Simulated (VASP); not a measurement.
Level of theory: PBEsol GGA, VASP's PBE PAW potentials (set 64) (plane waves; VASP). Each cell was relaxed at this level, without spin-orbit coupling.

### Question
Which of these comes out without a gap?
A. Pt, Fm-3m (225)
B. BN, P6_3/mmc (194)
C. Be2C, Fm-3m (225)
D. CsI, Pm-3m (221)

### Answer
A, Pt, Fm-3m (225). The others have gaps of 4.19 eV (BN, P6_3/mmc (194)), 1.06 eV (Be2C, Fm-3m (225)), 3.81 eV (CsI, Pm-3m (221)).
